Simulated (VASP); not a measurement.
A cell of MgO (rock salt) near equilibrium:

```
CELL_PARAMETERS angstrom
      0.00000     2.12345     2.12345
      2.12345     0.00000     2.12345
      2.12345     2.12345     0.00000
ATOMIC_POSITIONS crystal
  Mg 0.00000 0.00000 0.00000
  O  0.50000 0.50000 0.50000
```

Calculation: PBE GGA, VASP's PBE PAW potentials (set 64) (plane waves; VASP).

```
run               ΔE (meV/atom)    σxx    σyy    σzz  largest shear component, with its sign (GPa)  gap (eV)
----------------  -------------  -----  -----  -----  --------------------------------------------  --------
as it is                    0.0  -0.24  -0.24  -0.24                                          0.00      4.49
after one change            1.7  -0.28  -0.19  -0.19                                         -2.87      4.41
```
Stress is in GPa, positive when the cell is compressed; gaps are those on the k-mesh, and 0.00 means metallic.

Question: What was changed between the two runs?
A. biaxial strain of -1.0 % in the xz plane
B. shear strain γ_yz = +2.0 %
C. shear strain γ_xy = -4.0 %
D. uniaxial strain of -4.0 % along x

Answer: B, shear strain γ_yz = +2.0 %

The compound is MgO in the rock salt structure.
